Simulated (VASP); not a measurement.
# ZrAs (F-43m) in VASP: notebook

The runs below take ZrAs through single point, with r2SCAN, PBE.

All numbers are computed with VASP 6.6.1; they aren't measurements. Logs are shortened: lines on timing, memory, paths and dates and some standing lists are left out, and cuts for length are marked.

## (1) The cell of the first run

Symmetry: F-43m, No. 216, cubic system. The conventional cell has a = 6.037 Å, b = 6.037 Å, c = 6.037 Å, α = 90.00°, β = 90.00°, γ = 90.00°. Within 3.4 Å of Zr (site symmetry -43m) lie 4 As at 2.61 Å. Within 3.4 Å of As (site symmetry -43m) lie 4 Zr at 2.61 Å.

## (2) Single point, r2SCAN (27.51 Å³/atom)

Contents of POSCAR:

```
ZrAs
1.0
    0.0000000000      3.0186837406      3.0186837406
    3.0186837406      0.0000000000      3.0186837406
    3.0186837406      3.0186837406      0.0000000000
Zr As
1 1
Direct
    0.0000000000      0.0000000000      0.0000000000
    0.2500000000      0.2500000000      0.2500000000
```

Contents of INCAR.step1:

```
PREC = Accurate ; ENCUT = 550
ISMEAR = 0 ; SIGMA = 0.05
LREAL = False ; LASPH = True
NELM = 120 ; NBANDS = 16
GGA = PE ; ALGO = Normal
EDIFF = 1E-5 ; LWAVE = True
LCHARG = False ; GGA_COMPAT = False
```

Contents of INCAR.step2:

```
PREC = Accurate ; ENCUT = 550
EDIFF = 1E-6 ; ISMEAR = 0
SIGMA = 0.05 ; LREAL = False
LASPH = True ; NELM = 120
ALGO = Normal ; ISIF = 2
LWAVE = False ; LCHARG = False
METAGGA = R2SCAN ; LMIXTAU = True
NBANDS = 16 ; ISTART = 1
GGA_COMPAT = False
```

Contents of KPOINTS:

```
Automatic mesh
0
Gamma
  10 10 10
```

Potentials or basis: VASP PAW PBE potentials, release 64 (Zr_sv, As).

Launch:

```bash
> cat potpaw_PBE.64/Zr_sv/POTCAR potpaw_PBE.64/As/POTCAR > POTCAR
> cp INCAR.step1 INCAR
> mpirun -np 1 vasp_std > vasp.out
> cp INCAR.step2 INCAR
> mpirun -np 1 vasp_std > vasp.out
```

OUTCAR:

```text
PREC = Accurate
   ENCUT = 550
   EDIFF = 1E-6
   ISMEAR = 0
   LREAL = False
   LASPH = True
   NELM = 120
   ISIF = 2
   METAGGA = R2SCAN
   ISTART = 1

 ion  position               nearest neighbor table
   1  0.000  0.000  0.000-   2 2.61   2 2.61   2 2.61   2 2.61
   2  0.250  0.250  0.250-   1 2.61   1 2.61   1 2.61   1 2.61

  LATTYP: Found a face centered cubic cell.
 ALAT       =     6.0373674812

  Lattice vectors:

 A1 = (   0.0000000000,   3.0186837406,   3.0186837406)
 A2 = (   3.0186837406,   0.0000000000,   3.0186837406)
 A3 = (   3.0186837406,   3.0186837406,   0.0000000000)

Analysis of symmetry for initial positions (statically):
=====================================================================
 Subroutine PRICEL returns:
 Original cell was already a primitive cell.

 Routine SETGRP: Setting up the symmetry group for a
 face centered cubic supercell.

 Subroutine GETGRP returns: Found 24 space group operations
 (whereof 24 operations were pure point group operations)
 out of a pool of 48 trial point group operations.

The static configuration has the point symmetry T_d .

Analysis of symmetry for dynamics (positions and initial velocities):
=====================================================================
 Subroutine PRICEL returns:
 Original cell was already a primitive cell.

 Routine SETGRP: Setting up the symmetry group for a
 face centered cubic supercell.

 Subroutine GETGRP returns: Found 24 space group operations
 (whereof 24 operations were pure point group operations)
 out of a pool of 48 trial point group operations.

The dynamic configuration has the point symmetry T_d .

 Subroutine INISYM returns: Found 24 space group operations
 (whereof 24 operations are pure point group operations),
 and found     1 'primitive' translations

----------------------------------------------------------------------------------------

                                     Primitive cell

  volume of cell :      55.0152

  direct lattice vectors                    reciprocal lattice vectors
     0.000000000  3.018683741  3.018683741    -0.165635106  0.165635106  0.165635106
     3.018683741  0.000000000  3.018683741     0.165635106 -0.165635106  0.165635106
     3.018683741  3.018683741  0.000000000     0.165635106  0.165635106 -0.165635106

  length of vectors
[... 74 lines left out ...]
   ISTART =      1    job   : 0-new  1-cont  2-samecut
   ICHARG =      0    charge: 1-file 2-atom 10-const
   ISPIN  =      1    spin polarized calculation?
   LNONCOLLINEAR =      F non collinear calculations
   LSORBIT =      F    spin-orbit coupling
   LASPH  =      T    aspherical Exc in radial PAW
   ENCUT  =  550.0 eV  40.42 Ry    6.36 a.u.   8.16  8.16  8.16*2*pi/ulx,y,z
   NELM   =    120;   NELMIN=  2; NELMDL=  0     # of ELM steps
   EDIFF  = 0.1E-05   stopping-criterion for ELM
   LREAL  =      F    real-space projection
   EDIFFG = 0.1E-04   stopping-criterion for IOM
   NSW    =      0    number of steps for IOM
   IBRION =     -1    ionic relax: 0-MD 1-quasi-New 2-CG
   NFREE  =      0    steps in history (QN), initial steepest desc. (CG)
   ISIF   =      2    stress and relaxation
   ISYM   =      2    0-nonsym 1-usesym 2-fastsym
   POTIM  = 0.5000    time-step for ionic-motion
   TEBEG  =    0.0;   TEEND  =   0.0 temperature during run
   PSTRESS=    0.0 pullay stress
   NELECT =      17.0000    total number of electrons
   NUPDOWN=      -1.0000    fix difference up-down
   EMIN   =  10.00;   EMAX   =-10.00  energy-range for DOS
   EFERMI =   0.00;   METHOD = LEGACY
   ISMEAR =     0;   SIGMA  =   0.05  broadening in eV -4-tet -1-fermi 0-gaus
   EFERMI_NEDOS =   21; number of points for ismear=-14 and -15
   IALGO  =     38    algorithm
   IMIX   =      4    mixing-type and parameters
     AMIX     =   0.40;   BMIX     =  1.00
     AMIX_MAG =   1.60;   BMIX_MAG =  1.00
  volume/ion in A,a.u.               =      27.51       185.63
  Fermi-wavevector in a.u.,A,eV,Ry     =   1.106786  2.091522 16.666790  1.224974
  Thomas-Fermi vector in A             =   2.243291
   LORBIT       =      0    0 simple, 1 ext, 2 COOP (PROOUT), +10 PAW based schemes
   METAGGA = R2SCAN    functional components
   LHFCALC =     F    Hartree Fock is set to
   AEXX    =    0.0000 exact exchange contribution
   IVDW    =     0    specifies the selected vdW correction
   LEPSILON=     F    determine dielectric tensor
   LRPA    =     F    only Hartree local field effects (RPA)
 non-spin polarized calculation
 Gauss-broadening in eV      SIGMA  =   0.05
  energy-cutoff  :      550.00
  volume of cell :       55.02
 maximum number of plane-waves:      1639
 NGX is ok and might be reduce to    36
   NGX = 17   NGY = 17   NGZ = 17

 number of electron      17.0000000 magnetization

 Free energy of the ion-electron system (eV)
  ---------------------------------------------------
  ext. energy  EPLUGINS =         0.00000000
  ---------------------------------------------------
  free energy    TOTEN  =       -38.74517545 eV

  energy without entropy =      -38.74399863  energy(sigma->0) =      -38.74458704

 E-fermi :   5.3509     XC(G=0):  -9.9031

 val. band max:        5.3498182547   @ k =  -0.3000   0.3000   0.0000
 cond. band min:       5.3528767516   @ k =   0.4000   0.2000   0.0000
 fundamental gap:      0.0030584968
 Fermi energy:         5.3508894414

 k-point     1 :       0.0000    0.0000    0.0000
  band No.  band energies     occupation
      1     -46.2563      2.00000
      2     -23.5731      2.00000
      3     -23.5731      2.00000
      4     -23.5731      2.00000
      5      -6.7200      2.00000
      6       1.9308      2.00000
[... 433 lines left out ...]
      3     -23.5985      2.00000
      4     -23.5963      2.00000
      5      -5.9184      2.00000
      6       0.8980      2.00000
[... 8 lines left out ...]
     15      13.0083      0.00000
     16      14.9643      0.00000

 [... further k-points ...]
[... 5 lines left out ...]
  --------------------------------------------------------------------------------------
  -------------------------------------------------------------------------------------
  Total        0.0235740      0.0235740      0.0235740     -0.0000000     -0.0000000      0.0000000
  in kB        0.6865320      0.6865320      0.6865320     -0.0000000     -0.0000000      0.0000000
  external PRESSURE =       0.6865320 kB  Pullay stress =       0.0000000 kB

 VOLUME and BASIS-vectors are now :
 -----------------------------------------------------------------------------
  energy-cutoff  :      550.00
  volume of cell :       55.02
      direct lattice vectors                 reciprocal lattice vectors
     0.000000000  3.018683741  3.018683741    -0.165635106  0.165635106  0.165635106
     3.018683741  0.000000000  3.018683741     0.165635106 -0.165635106  0.165635106
     3.018683741  3.018683741  0.000000000     0.165635106  0.165635106 -0.165635106

 POSITION                                       TOTAL-FORCE (eV/Angst)
 -----------------------------------------------------------------------------------
      0.00000      0.00000      0.00000         0.000000      0.000000      0.000000
      1.50934      1.50934      1.50934        -0.000000     -0.000000     -0.000000
 -----------------------------------------------------------------------------------
    total drift:                                0.000000      0.000000      0.000000

  FREE ENERGIE OF THE ION-ELECTRON SYSTEM (eV)
  ---------------------------------------------------
  free  energy   TOTEN  =       -38.7451754490 eV

  energy  without entropy=      -38.7439986305  energy(sigma->0) =      -38.74458704
```

It took 3 min on 1 thread of Intel Xeon (Emerald Rapids), shared host; peak memory 0.24 GiB.

Results:

```
Free energy            : -38.7452 eV
Pressure               : 0.1 GPa
Band gap on the k mesh : zero (an odd number of electrons rules out a gap without spin polarisation)
```

Levels at points of the mesh, in eV from the Fermi level:
| k point | band 4 | band 5 | band 6 | band 7 | band 8 | band 9 | band 10 | band 11 | band 12 | band 13 |
| --- | --- | --- | --- | --- | --- | --- | --- | --- | --- | --- |
| (0.00, 0.00, 0.00) | -28.92 | -12.07 | -3.42 | -3.42 | -3.42 | 0.80 | 0.80 | 1.84 | 5.54 | 5.54 |
| (0.50, 0.00, 0.00) | -28.94 | -11.32 | -4.23 | -3.01 | -3.01 | 1.14 | 1.18 | 1.18 | 3.38 | 3.38 |
| (0.50, 0.50, 0.00) | -28.95 | -11.07 | -4.62 | -2.26 | -2.26 | -0.75 | 1.39 | 1.71 | 1.92 | 1.92 |

Caveat: the PAW data sets were made with another functional, which shifts forces and pressure a little; an odd number of electrons without spin polarisation forces a metal; a magnetic or distorted state may lie lower.

## (3) Single point, PBE (27.80 Å³/atom)

This run uses another cell than the first one, of 27.80 Å³/atom.

Contents of INCAR:

```
SYSTEM = ZrAs
PREC = Accurate
ENCUT = 500
EDIFF = 1E-6
ISMEAR = 0
SIGMA = 0.05
LREAL = .False.
LASPH = .True.
NELM = 120
ALGO = Normal
ISIF = 2
LWAVE = .False.
LCHARG = .False.
GGA = PE
NBANDS = 16
GGA_COMPAT = .False.
```

Contents of KPOINTS:

```
regular mesh
0
Gamma
  6 6 6
  0 0 0
```

Contents of POSCAR:

```
ZrAs
1.0
    0.0000000000      3.0291641767      3.0291641767
    3.0291641767      0.0000000000      3.0291641767
    3.0291641767      3.0291641767      0.0000000000
Zr As
1 1
Direct
    0.0000000000      0.0000000000      0.0000000000
    0.2500000000      0.2500000000      0.2500000000
```

Potentials or basis: VASP PAW PBE potentials, release 64 (Zr_sv, As).

Launch:

```bash
> cat potpaw_PBE.64/Zr_sv/POTCAR potpaw_PBE.64/As/POTCAR > POTCAR
> mpirun -np 1 vasp_std > vasp.out
```

It took 9.5 s on 1 thread of Intel Xeon 8481C, shared host; peak memory 0.18 GiB.

It converged, with:

```yaml
Free_energy: -14.0973 eV
Pressure: 0.2 GPa
Band_gap_on_the_k_mesh: zero (an odd number of electrons rules out a gap without spin polarisation)
```

Levels at points of the mesh, in eV from the Fermi level:
| k point | band 5 | band 6 | band 7 | band 8 | band 9 | band 10 | band 11 | band 12 |
| --- | --- | --- | --- | --- | --- | --- | --- | --- |
| (0.00, 0.00, 0.00) | -11.37 | -3.05 | -3.05 | -3.05 | 0.68 | 0.68 | 1.58 | 5.33 |
| (0.50, 0.00, 0.00) | -10.66 | -3.87 | -2.68 | -2.68 | 1.05 | 1.05 | 1.09 | 3.26 |
| (0.50, 0.50, 0.00) | -10.42 | -4.29 | -1.94 | -1.94 | -0.64 | 1.20 | 1.50 | 1.85 |

Caveat: an odd number of electrons without spin polarisation forces a metal; a magnetic or distorted state may lie lower.

The gap in the log of VASP goes by the Fermi energy; the results here count the filled bands.